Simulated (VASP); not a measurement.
# SbAs (zincblende type) (F-43m) in VASP: notebook

The runs below take SbAs (zincblende type) through single point, with PBEsol.

All numbers are computed with VASP 6.6.1; they aren't measurements. Logs are shortened: lines on timing, memory, paths and dates and some standing lists are left out, and cuts for length are marked.

### Step 1. The cell of the first run

It takes space group F-43m (No. 216, cubic). The conventional cell has a = 6.320 Å, b = 6.320 Å, c = 6.320 Å, α = 90.00°, β = 90.00°, γ = 90.00°. Within 3.6 Å of Sb (site symmetry -43m) lie 4 As at 2.74 Å. As (site symmetry -43m) has 4 Sb at 2.74 Å within 3.6 Å.

### Step 2. Single point, PBEsol (31.56 Å³/atom)

POSCAR reads:

```
SbAs
1.0
    0.0000000000      3.1601529459      3.1601529459
    3.1601529459      0.0000000000      3.1601529459
    3.1601529459      3.1601529459      0.0000000000
Sb As
1 1
Direct
    0.0000000000      0.0000000000      0.0000000000
    0.2500000000      0.2500000000      0.2500000000
```

INCAR.step1 reads:

```
SYSTEM = SbAs
PREC = Accurate ; ENCUT = 520
EDIFF = 1E-6 ; ISMEAR = -1
SIGMA = 0.1 ; LREAL = .FALSE.
LASPH = .TRUE. ; NELM = 80
ALGO = Normal ; ISIF = 2
LWAVE = .FALSE. ; LCHARG = .TRUE.
GGA = PS ; NBANDS = 12
```

KPOINTS.step1 reads:

```
regular mesh
0
G
  12 12 12
  0 0 0
```

INCAR.step2 reads:

```
SYSTEM = SbAs
PREC = Accurate ; ENCUT = 520
EDIFF = 1E-6 ; ISMEAR = -5
SIGMA = 0.1 ; LREAL = .FALSE.
LASPH = .TRUE. ; NELM = 80
ALGO = Normal ; ISIF = 2
LWAVE = .FALSE. ; LCHARG = .FALSE.
GGA = PS ; LORBIT = 10
NEDOS = 2001 ; ICHARG = 11
```

KPOINTS.step2 reads:

```
regular mesh
0
G
  18 18 18
  0 0 0
```

Potentials or basis: VASP PAW PBE potentials, release 64 (Sb, As).

The run is started by

```console
cat potpaw_PBE.64/Sb/POTCAR potpaw_PBE.64/As/POTCAR > POTCAR
cp INCAR.step1 INCAR
cp KPOINTS.step1 KPOINTS
mpirun -np 1 vasp_std > vasp.out
cp INCAR.step2 INCAR
cp KPOINTS.step2 KPOINTS
mpirun -np 1 vasp_std > vasp.out
```

OUTCAR:

```text
SYSTEM = SbAs
   PREC = Accurate
   ENCUT = 520
   EDIFF = 1E-6
   ISMEAR = -5
   LREAL = .FALSE.
   LASPH = .TRUE.
   NELM = 80
   ISIF = 2
   GGA = PS
   LORBIT = 10
   ICHARG = 11

 ion  position               nearest neighbor table
   1  0.000  0.000  0.000-   2 2.74   2 2.74   2 2.74   2 2.74
   2  0.250  0.250  0.250-   1 2.74   1 2.74   1 2.74   1 2.74

  LATTYP: Found a face centered cubic cell.
 ALAT       =     6.3203058918

  Lattice vectors:

 A1 = (   0.0000000000,   3.1601529459,   3.1601529459)
 A2 = (   3.1601529459,   0.0000000000,   3.1601529459)
 A3 = (   3.1601529459,   3.1601529459,   0.0000000000)

Analysis of symmetry for initial positions (statically):
=====================================================================
 Subroutine PRICEL returns:
 Original cell was already a primitive cell.

 Routine SETGRP: Setting up the symmetry group for a
 face centered cubic supercell.

 Subroutine GETGRP returns: Found 24 space group operations
 (whereof 24 operations were pure point group operations)
 out of a pool of 48 trial point group operations.

The static configuration has the point symmetry T_d .

Analysis of symmetry for dynamics (positions and initial velocities):
=====================================================================
 Subroutine PRICEL returns:
 Original cell was already a primitive cell.

 Routine SETGRP: Setting up the symmetry group for a
 face centered cubic supercell.

 Subroutine GETGRP returns: Found 24 space group operations
 (whereof 24 operations were pure point group operations)
 out of a pool of 48 trial point group operations.

The dynamic configuration has the point symmetry T_d .

 Subroutine INISYM returns: Found 24 space group operations
 (whereof 24 operations are pure point group operations),
 and found     1 'primitive' translations

----------------------------------------------------------------------------------------

                                     Primitive cell

  volume of cell :      63.1182

  direct lattice vectors                    reciprocal lattice vectors
     0.000000000  3.160152946  3.160152946    -0.158220190  0.158220190  0.158220190
     3.160152946  0.000000000  3.160152946     0.158220190 -0.158220190  0.158220190
     3.160152946  3.160152946  0.000000000     0.158220190  0.158220190 -0.158220190

  length of vectors
     4.469131155  4.469131155  4.469131155     0.274045408  0.274045408  0.274045408

  position of ions in fractional coordinates (direct lattice)
     0.000000000  0.000000000  0.000000000
     0.250000000  0.250000000  0.250000000

  ion indices of the primitive-cell ions
   primitive index   ion index
                 1           1
                 2           2

----------------------------------------------------------------------------------------

 KPOINTS: regular mesh

Automatic generation of k-mesh.
 Grid dimensions read from file:
 generate k-points for:   18   18   18

 Generating k-lattice:

  Cartesian coordinates                     Fractional coordinates (reciprocal lattice)
    -0.008790011  0.008790011  0.008790011     0.055555556  0.000000000  0.000000000
     0.008790011 -0.008790011  0.008790011     0.000000000  0.055555556  0.000000000
     0.008790011  0.008790011 -0.008790011     0.000000000  0.000000000  0.055555556

  Length of vectors
     0.015224745  0.015224745  0.015224745

  Shift w.r.t. Gamma in fractional coordinates (k-lattice)
     0.000000000  0.000000000  0.000000000

 TETIRR: Found    806 inequivalent tetrahedra from    34992

 Subroutine IBZKPT returns following result:
 ===========================================

 Found    195 irreducible k-points:

 Following reciprocal coordinates:
            Coordinates               Weight
  0.000000  0.000000  0.000000      1.000000
  0.055556  0.000000  0.000000      8.000000
  0.111111  0.000000  0.000000      8.000000
  0.166667  0.000000  0.000000      8.000000
  0.222222  0.000000  0.000000      8.000000
  0.277778  0.000000  0.000000      8.000000
[... 16 lines left out ...]
 -0.277778  0.055556  0.000000     24.000000
 -0.222222  0.055556  0.000000     24.000000
 [... further k-points ...]
   k-points           NKPTS =    195   k-points in BZ     NKDIM =    195   number of bands    NBANDS=      9
   number of dos      NEDOS =   2001   number of ions     NIONS =      2
   total plane-waves  NPLWV =  46656
   dimension x,y,z NGX =    36 NGY =   36 NGZ =   36
   dimension x,y,z NGXF=    72 NGYF=   72 NGZF=   72
   ions per type =               1   1
   NGX,Y,Z   is equivalent  to a cutoff of  13.39, 13.39, 13.39 a.u.
   NGXF,Y,Z  is equivalent  to a cutoff of  26.78, 26.78, 26.78 a.u.
 SYSTEM =  SbAs
   PREC   = accura    normal or accurate (medium, high low for compatibility)
   ISTART =      0    job   : 0-new  1-cont  2-samecut
   ICHARG =     11    charge: 1-file 2-atom 10-const
   ISPIN  =      1    spin polarized calculation?
   LNONCOLLINEAR =      F non collinear calculations
   LSORBIT =      F    spin-orbit coupling
   LASPH  =      T    aspherical Exc in radial PAW
   ENCUT  =  520.0 eV  38.22 Ry    6.18 a.u.   8.31  8.31  8.31*2*pi/ulx,y,z
   NELM   =     80;   NELMIN=  2; NELMDL=  0     # of ELM steps
   EDIFF  = 0.1E-05   stopping-criterion for ELM
   LREAL  =      F    real-space projection
   EDIFFG = 0.1E-04   stopping-criterion for IOM
   NSW    =      0    number of steps for IOM
   IBRION =     -1    ionic relax: 0-MD 1-quasi-New 2-CG
   NFREE  =      0    steps in history (QN), initial steepest desc. (CG)
   ISIF   =      2    stress and relaxation
   ISYM   =      2    0-nonsym 1-usesym 2-fastsym
   POTIM  = 0.5000    time-step for ionic-motion
   TEBEG  =    0.0;   TEEND  =   0.0 temperature during run
   PSTRESS=    0.0 pullay stress
   NELECT =      10.0000    total number of electrons
   NUPDOWN=      -1.0000    fix difference up-down
   EMIN   =  10.00;   EMAX   =-10.00  energy-range for DOS
   EFERMI =   0.00;   METHOD = LEGACY
   ISMEAR =    -5;   SIGMA  =   0.10  broadening in eV -4-tet -1-fermi 0-gaus
   EFERMI_NEDOS =   21; number of points for ismear=-14 and -15
   IALGO  =     38    algorithm
   IMIX   =      4    mixing-type and parameters
     AMIX     =   0.40;   BMIX     =  1.00
     AMIX_MAG =   1.60;   BMIX_MAG =  1.00
  volume/ion in A,a.u.               =      31.56       212.97
  Fermi-wavevector in a.u.,A,eV,Ry     =   0.885843  1.674000 10.676733  0.784718
  Thomas-Fermi vector in A             =   2.006930
   LORBIT       =     10    0 simple, 1 ext, 2 COOP (PROOUT), +10 PAW based schemes
   GGA     = PS    functional components
   LHFCALC =     F    Hartree Fock is set to
   AEXX    =    0.0000 exact exchange contribution
   IVDW    =     0    specifies the selected vdW correction
   LEPSILON=     F    determine dielectric tensor
   LRPA    =     F    only Hartree local field effects (RPA)
 non-spin polarized calculation
 Fermi weights with tetrahedron method with Bloechl corrections
  energy-cutoff  :      520.00
  volume of cell :       63.12
 maximum number of plane-waves:      1724
 NGX is ok and might be reduce to    36

 number of electron      10.0000000 magnetization

 Free energy of the ion-electron system (eV)
  ---------------------------------------------------
  ext. energy  EPLUGINS =         0.00000000
  ---------------------------------------------------
  free energy    TOTEN  =        -8.90362325 eV

  energy without entropy =       -8.90362325  energy(sigma->0) =       -8.90362325

 E-fermi :   4.4142     XC(G=0):  -8.8326

 val. band max:        4.4510618682   @ k =  -0.4444   0.3333   0.1667
 cond. band min:       4.3894356150   @ k =  -0.3889   0.5000   0.1111
 fundamental gap:     -0.0616262532
 Fermi energy:         4.4141758913

 k-point     1 :       0.0000    0.0000    0.0000
  band No.  band energies     occupation
      1      -8.8272      2.00000
      2      -0.7698      2.00000
      3       2.3119      2.00000
      4       2.3119      2.00000
      5       2.3119      2.00000
      6       5.0251      0.00000
      7       5.0251      0.00000
      8       5.0251      0.00000
      9       8.7561      0.00000

 k-point     2 :       0.0556    0.0000    0.0000
  band No.  band energies     occupation
      1      -8.8012      2.00000
      2      -0.9218      2.00000
      3       2.2685      2.00000
      4       2.2685      2.00000
      5       2.3532      2.00000
      6       5.0791      0.00000
      7       5.0875      0.00000
      8       5.0875      0.00000
      9       8.9036      0.00000

 k-point     3 :       0.1111    0.0000    0.0000
  band No.  band energies     occupation
      1      -8.7239      2.00000
      2      -1.3180      2.00000
      3       2.1534      2.00000
      4       2.1534      2.00000
      5       2.4126      2.00000
      6       5.2546      0.00000
      7       5.2546      0.00000
      8       5.2758      0.00000
      9       9.2991      0.00000

 k-point     4 :       0.1667    0.0000    0.0000
  band No.  band energies     occupation
      1      -8.5978      2.00000
      2      -1.8501      2.00000
      3       1.9988      2.00000
      4       1.9988      2.00000
      5       2.4033      2.00000
      6       5.4797      0.00000
      7       5.4797      0.00000
      8       5.6578      0.00000
      9       9.8092      0.00000
[... 205 lines left out ...]
 k-point    22 :      -0.3333    0.0556    0.0000
  band No.  band energies     occupation
      1      -7.8993      2.00000
      2      -3.7464      2.00000
      3       1.1129      2.00000
      4       1.5662      2.00000
      5       2.3999      2.00000
      6       6.0399      0.00000
      7       6.1432      0.00000
      8       7.7870      0.00000
      9      10.3826      0.00000

 k-point    23 :      -0.2778    0.0556    0.0000
  band No.  band energies     occupation
      1      -8.1262      2.00000
      2      -3.2398      2.00000
      3       1.2370      2.00000
      4       1.7079      2.00000
      5       2.4846      2.00000
      6       5.8813      0.00000
      7       6.0279      0.00000
      8       7.1258      0.00000
      9      10.4234      0.00000

 k-point    24 :      -0.2222    0.0556    0.0000
  band No.  band energies     occupation
      1      -8.3402      2.00000
      2      -2.6796      2.00000
      3       1.4034      2.00000
      4       1.8682      2.00000
      5       2.5700      2.00000
      6       5.6766      0.00000
      7       5.8011      0.00000
      8       6.5442      0.00000
      9      10.3919      0.00000

 [... further k-points ...]

------------------------ aborting loop because EDIFF is reached ----------------------------------------

  FORCE on cell =-STRESS in cart. coord.  units (eV):
  Direction    XX          YY          ZZ          XY          YZ          ZX
  --------------------------------------------------------------------------------------
  -------------------------------------------------------------------------------------
  Total        1.1063609      1.1063609      1.1063609     -0.0000000      0.0000000      0.0000000
  in kB       28.0836212     28.0836212     28.0836212     -0.0000000      0.0000000      0.0000000
  external PRESSURE =      28.0836212 kB  Pullay stress =       0.0000000 kB

 VOLUME and BASIS-vectors are now :
 -----------------------------------------------------------------------------
  energy-cutoff  :      520.00
  volume of cell :       63.12
      direct lattice vectors                 reciprocal lattice vectors
     0.000000000  3.160152946  3.160152946    -0.158220190  0.158220190  0.158220190
     3.160152946  0.000000000  3.160152946     0.158220190 -0.158220190  0.158220190
     3.160152946  3.160152946  0.000000000     0.158220190  0.158220190 -0.158220190

 POSITION                                       TOTAL-FORCE (eV/Angst)
 -----------------------------------------------------------------------------------
      0.00000      0.00000      0.00000        -0.000000     -0.000000     -0.000000
      1.58008      1.58008      1.58008         0.000000      0.000000      0.000000
 -----------------------------------------------------------------------------------
    total drift:                                0.000000      0.000000      0.000000

  FREE ENERGIE OF THE ION-ELECTRON SYSTEM (eV)
  ---------------------------------------------------
  free  energy   TOTEN  =        -8.9036232515 eV

  energy  without entropy=       -8.9036232515  energy(sigma->0) =       -8.90362325

 total charge

# of ion       s       p       d       tot
------------------------------------------
    1        1.249   1.103   0.041   2.393
    2        1.332   1.358   0.034   2.724
--------------------------------------------------
tot          2.581   2.461   0.075   5.117
```

It took 2.9 min on 1 thread of Intel Xeon 8259CL, shared host; peak memory 0.3 GiB.

Results:

```yaml
Valence_electrons_inside_the_program's_atomic_spheres: Sb 2.39; As 2.72
```

Caveat: the PAW data sets were made with another functional, which shifts forces and pressure a little; spin-orbit coupling is left out, which moves the levels of the heavy elements; tetrahedron occupations give inexact forces and stress in metals.

(Part 1 of 2 ends here.)
